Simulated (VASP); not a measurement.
Input of a VASP 6.6.1 run:

Contents of INCAR:

```
SYSTEM = RuF2
PREC = Accurate
ENCUT = 520
EDIFF = 1E-6
ISMEAR = 0
SIGMA = 0.05
LREAL = .FALSE.
LASPH = .TRUE.
NELM = 80
ALGO = Fast
ISIF = 2
LWAVE = .FALSE.
LCHARG = .FALSE.
ISPIN = 2
MAGMOM = 1 0 0
LORBIT = 11
LMAXMIX = 4
LDAU = .TRUE.
LDAUTYPE = 2
LDAUL = 2 -1
LDAUU = 4 0
LDAUJ = 0 0
LDAUPRINT = 1
GGA = PE
```

The input KPOINTS:

```
Automatic mesh
0
G
  7 7 7
  0 0 0
```

Contents of POSCAR:

```
RuF2
1.0
    0.0000000000      2.4087449400      2.4087449400
    2.4087449400      0.0000000000      2.4087449400
    2.4087449400      2.4087449400      0.0000000000
Ru F
1 2
Direct
    0.0000000000      0.0000000000      0.0000000000
    0.2500000000      0.2500000000      0.2500000000
    0.7500000000      0.7500000000      0.7500000000
```

Potentials or basis: VASP PAW PBE potentials, release 64 (Ru_pv, F).

Run with:

```sh
$ cat potpaw_PBE.64/Ru_pv/POTCAR potpaw_PBE.64/F/POTCAR > POTCAR
$ mpirun -np 1 vasp_std > vasp.out
```

(1) What does it give for the site moments?

(2) Estimate the net moment.

(3) Predict the pressure.

Answers

(1) Ru +1.88; F +0.03 μB.

(2) 2.00 μB per cell.

(3) 71.9 GPa.

Caveat: the pressure on the cell as given is tens of GPa.

The PBE+U single point behind this (3 atoms in its input) needed 31 s (wall time) on one MPI rank of Intel Xeon Platinum 8375C (Ice Lake). The host was shared with other jobs.
